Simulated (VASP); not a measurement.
# Au in VASP: relaxation of the atoms with PBEsol

Aim: the relaxation of the atoms of Au with PBEsol.

All numbers are computed with VASP 6.6.1; they aren't measurements. Logs are shortened: lines on timing, memory, paths and dates and some standing lists are left out, and cuts for length are marked.

### 1 The cell of the first run

The cell holds a slab with vacuum, 4 atoms: a = 2.885 Å, b = 2.885 Å, c = 24.120 Å, α = 90.00°, β = 90.00°, γ = 90.00°.

### 2 Relaxation of the atoms, PBEsol

INCAR

```
  ALGO = Normal
  DIPOL = 0.5 0.5 0.500
  EDIFF = 1E-7
  EDIFFG = -0.02
  ENCUT = 520
  GGA = PS
  IBRION = 2
  IDIPOL = 3
  ISIF = 2
  ISMEAR = -1
  LASPH = T
  LCHARG = F
  LDIPOL = T
  LREAL = F
  LWAVE = F
  NELM = 60
  NSW = 80
  PREC = Accurate
  SIGMA = 0.1
```

KPOINTS

```
k-points
0
Gamma
  10 10 1
```

POSCAR

```
Au
1.0
    2.8849956672      0.0000000000      0.0000000000
    0.0000000000      2.8849956672      0.0000000000
    0.0000000000      0.0000000000     24.1200000000
Au
4
Selective dynamics
Direct
    0.5000000000      0.5000000000      0.3731343284  F F F
    0.0000000000      0.0000000000      0.4577114428  F F F
    0.5000000000      0.5000000000      0.5422885572  T T T
    0.0000000000      0.0000000000      0.6268656716  T T T
```

Potentials or basis: VASP PAW PBE potentials, release 64 (Au).

Run with:

```sh
$ cat potpaw_PBE.64/Au/POTCAR > POTCAR
$ mpirun -np 1 vasp_std > vasp.out
```

OUTCAR:

```text
EDIFF = 1E-7
   EDIFFG = -0.02
   ENCUT = 520
   GGA = PS
   IBRION = 2
   ISIF = 2
   ISMEAR = -1
   LASPH = T
   LREAL = F
   NELM = 60
   NSW = 80
   PREC = Accurate

 ion  position               nearest neighbor table
   1  0.500  0.500  0.373-   2 2.88   2 2.88   2 2.88   2 2.88
   2  0.000  0.000  0.458-   1 2.88   1 2.88   1 2.88   1 2.88   3 2.88   3 2.88   3 2.88   3 2.88

   3  0.500  0.500  0.542-   4 2.88   4 2.88   4 2.88   4 2.88   2 2.88   2 2.88   2 2.88   2 2.88

   4  0.000  0.000  0.627-   3 2.88   3 2.88   3 2.88   3 2.88

  LATTYP: Found a simple tetragonal cell.
 ALAT       =     2.8849956672
 C/A-ratio  =     8.3604978247

  Lattice vectors:

 A1 = (   2.8849956672,   0.0000000000,   0.0000000000)
 A2 = (   0.0000000000,   2.8849956672,   0.0000000000)
 A3 = (   0.0000000000,   0.0000000000,  24.1200000000)

Analysis of symmetry for initial positions (statically):
=====================================================================
 Subroutine PRICEL returns:
 Original cell was already a primitive cell.

 Routine SETGRP: Setting up the symmetry group for a
 simple tetragonal supercell.

 Subroutine GETGRP returns: Found 16 space group operations
 (whereof  8 operations were pure point group operations)
 out of a pool of 16 trial point group operations.

The static configuration has the point symmetry C_4v.
 The point group associated with its full space group is D_4h.

Analysis of symmetry for dynamics (positions and initial velocities):
=====================================================================
 Subroutine PRICEL returns:
 Original cell was already a primitive cell.

 Routine SETGRP: Setting up the symmetry group for a
 simple tetragonal supercell.

 Subroutine GETGRP returns: Found 16 space group operations
 (whereof  8 operations were pure point group operations)
 out of a pool of 16 trial point group operations.

The dynamic configuration has the point symmetry C_4v.
 The point group associated with its full space group is D_4h.

Analysis of constrained symmetry for selective dynamics:
=====================================================================
 Subroutine PRICEL returns:
 Original cell was already a primitive cell.

 Routine SETGRP: Setting up the symmetry group for a
 simple tetragonal supercell.

 Subroutine GETGRP returns: Found  8 space group operations
 (whereof  8 operations were pure point group operations)
 out of a pool of 16 trial point group operations.

The constrained configuration has the point symmetry C_4v.

 Subroutine INISYM returns: Found  8 space group operations
 (whereof  8 operations are pure point group operations),
 and found     1 'primitive' translations

----------------------------------------------------------------------------------------

                                     Primitive cell

  volume of cell :     200.7556

  direct lattice vectors                    reciprocal lattice vectors
     2.884995667  0.000000000  0.000000000     0.346620971  0.000000000  0.000000000
     0.000000000  2.884995667  0.000000000     0.000000000  0.346620971  0.000000000
     0.000000000  0.000000000 24.120000000     0.000000000  0.000000000  0.041459370

  length of vectors
     2.884995667  2.884995667 24.120000000     0.346620971  0.346620971  0.041459370

  position of ions in fractional coordinates (direct lattice)
     0.500000000  0.500000000  0.373134328
     0.000000000  0.000000000  0.457711443
     0.500000000  0.500000000  0.542288557
     0.000000000  0.000000000  0.626865672

  ion indices of the primitive-cell ions
   primitive index   ion index
                 1           1
                 2           2
                 3           3
                 4           4

----------------------------------------------------------------------------------------

 KPOINTS: k-points

Automatic generation of k-mesh.
 Grid dimensions read from file:
 generate k-points for:   10   10    1

 Generating k-lattice:

  Cartesian coordinates                     Fractional coordinates (reciprocal lattice)
     0.034662097  0.000000000  0.000000000     0.100000000  0.000000000  0.000000000
     0.000000000  0.034662097  0.000000000     0.000000000  0.100000000  0.000000000
     0.000000000  0.000000000  0.041459370     0.000000000  0.000000000  1.000000000

  Length of vectors
     0.034662097  0.034662097  0.041459370

  Shift w.r.t. Gamma in fractional coordinates (k-lattice)
     0.000000000  0.000000000  0.000000000

 Subroutine IBZKPT returns following result:
 ===========================================

 Found     21 irreducible k-points:

 Following reciprocal coordinates:
            Coordinates               Weight
  0.000000  0.000000  0.000000      1.000000
  0.100000  0.000000  0.000000      4.000000
  0.200000  0.000000  0.000000      4.000000
  0.300000  0.000000  0.000000      4.000000
  0.400000  0.000000  0.000000      4.000000
  0.500000  0.000000  0.000000      2.000000
[... 13 lines left out ...]
  0.500000  0.400000  0.000000      4.000000
  0.500000  0.500000  0.000000      1.000000
   k-points           NKPTS =     21   k-points in BZ     NKDIM =     21   number of bands    NBANDS=     26
   number of dos      NEDOS =    301   number of ions     NIONS =      4
   total plane-waves  NPLWV = 103680
   dimension x,y,z NGX =    24 NGY =   24 NGZ =  180
   dimension x,y,z NGXF=    48 NGYF=   48 NGZF=  360
   ions per type =               4
   NGX,Y,Z   is equivalent  to a cutoff of  13.83, 13.83, 12.41 a.u.
   NGXF,Y,Z  is equivalent  to a cutoff of  27.66, 27.66, 24.81 a.u.
 SYSTEM =  unknown system
   PREC   = accura    normal or accurate (medium, high low for compatibility)
   ISTART =      0    job   : 0-new  1-cont  2-samecut
   ICHARG =      2    charge: 1-file 2-atom 10-const
   ISPIN  =      1    spin polarized calculation?
   LNONCOLLINEAR =      F non collinear calculations
   LSORBIT =      F    spin-orbit coupling
   LASPH  =      T    aspherical Exc in radial PAW
   ENCUT  =  520.0 eV  38.22 Ry    6.18 a.u.   5.36  5.36 44.85*2*pi/ulx,y,z
   NELM   =     60;   NELMIN=  2; NELMDL= -5     # of ELM steps
   EDIFF  = 0.1E-06   stopping-criterion for ELM
   LREAL  =      F    real-space projection
   EDIFFG = -.2E-01   stopping-criterion for IOM
   NSW    =     80    number of steps for IOM
   IBRION =      2    ionic relax: 0-MD 1-quasi-New 2-CG
   NFREE  =      1    steps in history (QN), initial steepest desc. (CG)
   ISIF   =      2    stress and relaxation
   ISYM   =      2    0-nonsym 1-usesym 2-fastsym
   POTIM  = 0.5000    time-step for ionic-motion
   TEBEG  =    0.0;   TEEND  =   0.0 temperature during run
   PSTRESS=    0.0 pullay stress
   NELECT =      44.0000    total number of electrons
   NUPDOWN=      -1.0000    fix difference up-down
   EMIN   =  10.00;   EMAX   =-10.00  energy-range for DOS
   EFERMI =   0.00;   METHOD = LEGACY
   ISMEAR =    -1;   SIGMA  =   0.10  broadening in eV -4-tet -1-fermi 0-gaus
   EFERMI_NEDOS =   21; number of points for ismear=-14 and -15
   IALGO  =     38    algorithm
   IMIX   =      4    mixing-type and parameters
     AMIX     =   0.40;   BMIX     =  1.00
     AMIX_MAG =   1.60;   BMIX_MAG =  1.00
  volume/ion in A,a.u.               =      50.19       338.69
  Fermi-wavevector in a.u.,A,eV,Ry     =   0.987044  1.865243 13.255556  0.974256
  Thomas-Fermi vector in A             =   2.118469
   LORBIT       =      0    0 simple, 1 ext, 2 COOP (PROOUT), +10 PAW based schemes
   GGA     = PS    functional components
   LHFCALC =     F    Hartree Fock is set to
   AEXX    =    0.0000 exact exchange contribution
   IVDW    =     0    specifies the selected vdW correction
   LEPSILON=     F    determine dielectric tensor
   LRPA    =     F    only Hartree local field effects (RPA)
 conjugate gradient relaxation of ions
 non-spin polarized calculation
  energy-cutoff  :      520.00
  volume of cell :      200.76
 maximum number of plane-waves:      5459
 NGX is ok and might be reduce to    24
   NGX = 11   NGY = 11   NGZ = 89

--------------------------------------- Ionic step        1  -------------------------------------------

 number of electron      44.0000006 magnetization

 Free energy of the ion-electron system (eV)
  ---------------------------------------------------
  ext. energy  EPLUGINS =         0.00000000
  ---------------------------------------------------
  free energy    TOTEN  =       -14.46392860 eV

  energy without entropy =      -14.41900949  energy(sigma->0) =      -14.44146905

------------------------ aborting loop because EDIFF is reached ----------------------------------------

  FORCE on cell =-STRESS in cart. coord.  units (eV):
  Direction    XX          YY          ZZ          XY          YZ          ZX
  --------------------------------------------------------------------------------------
  -------------------------------------------------------------------------------------
  Total       -3.2309860     -3.2309860     -0.6150493      0.0000000      0.0000000      0.0000000
  in kB      -25.7856463    -25.7856463     -4.9085460      0.0000000      0.0000000      0.0000000
  external PRESSURE =     -18.8266129 kB  Pullay stress =       0.0000000 kB
[... 57 lines left out ...]
  FREE ENERGIE OF THE ION-ELECTRON SYSTEM (eV)
  ---------------------------------------------------
  free  energy   TOTEN  =       -14.4652026309 eV

  energy  without entropy=      -14.4205575107  energy(sigma->0) =      -14.44288007

 dipolmoment           0.000000      0.000000      0.000758 electrons x Angstroem

--------------------------------------- Ionic step        3  -------------------------------------------

 number of electron      44.0000005 magnetization

------------------------ aborting loop because EDIFF is reached ----------------------------------------
[... 109 lines left out ...]
--------------------------------------- Ionic step        6  -------------------------------------------

 number of electron      44.0000006 magnetization

 dipolmoment           0.000000      0.000000     -0.000638 electrons x Angstroem

 Free energy of the ion-electron system (eV)
  ---------------------------------------------------
  ext. energy  EPLUGINS =         0.00000000
  ---------------------------------------------------
  free energy    TOTEN  =       -14.46596103 eV

  energy without entropy =      -14.42175581  energy(sigma->0) =      -14.44385842

 E-fermi :  -0.2937     XC(G=0):  -5.0844

 val. band max:       -0.3281211883   @ k =   0.1000   0.0000   0.0000
 cond. band min:      -0.2639266631   @ k =   0.5000   0.1000   0.0000
 fundamental gap:      0.0641945252
 Fermi energy:        -0.2936782404

 k-point     1 :       0.0000    0.0000    0.0000
  band No.  band energies     occupation
      1      -9.6139      2.00000
      2      -8.0445      2.00000
      3      -6.9996      2.00000
      4      -6.8108      2.00000
      5      -6.6822      2.00000
      6      -6.1335      2.00000
[... 598 lines left out ...]
     25       4.8318      0.00000
     26       4.8385      0.00000

------------------------ aborting loop because EDIFF is reached ----------------------------------------

 vacuum level on the upper side and lower side of the slab       (xc-potential included)        -0.037        -0.049

  FORCE on cell =-STRESS in cart. coord.  units (eV):
  Direction    XX          YY          ZZ          XY          YZ          ZX
  --------------------------------------------------------------------------------------
  -------------------------------------------------------------------------------------
  Total       -3.0462672     -3.0462672     -0.4344934      0.0000000      0.0000000      0.0000000
  in kB      -24.3114541    -24.3114541     -3.4675770      0.0000000      0.0000000      0.0000000
  external PRESSURE =     -17.3634951 kB  Pullay stress =       0.0000000 kB
[... 19 lines left out ...]
  FREE ENERGIE OF THE ION-ELECTRON SYSTEM (eV)
  ---------------------------------------------------
  free  energy   TOTEN  =       -14.4659610285 eV

  energy  without entropy=      -14.4217558150  energy(sigma->0) =      -14.44385842

 reached required accuracy - stopping structural energy minimisation

 vacuum level on the upper side and lower side of the slab         4.851         4.852
```

It took 3.1 min on 1 thread of Intel Xeon 6975P-C (Granite Rapids), shared host; peak memory 0.36 GiB.

What came out:

- Free energy: -14.4660 eV
- Energy gained by relaxing: 0.5 meV/atom
- Ionic steps: 6
- Band gap on the k mesh: zero (bands 22 and 23 overlap by 3.89 eV)

Step by step:
```tsv
step	energy change (eV)	largest force on free atoms (eV/Å)	pressure (GPa)
1	0.0000	0.1349	-1.88
2	-0.0013	0.0830	-1.84
3	-0.0017	0.0321	-1.80
4	-0.0017	0.0294	-1.80
5	-0.0018	0.0264	-1.78
6	-0.0020	0.0173	-1.74
```

Final structure:
```
CELL_PARAMETERS angstrom
2.88500 0.00000 0.00000
0.00000 2.88500 0.00000
0.00000 0.00000 24.12000
ATOMIC_POSITIONS crystal
Au 0.50000 0.50000 0.37313
Au 0.00000 0.00000 0.45771
Au 0.50000 0.50000 0.54258
Au 0.00000 0.00000 0.62598
```

Caveat: the PAW data sets were made with another functional, which shifts forces and pressure a little; spin-orbit coupling is left out, which moves the levels of the heavy elements.
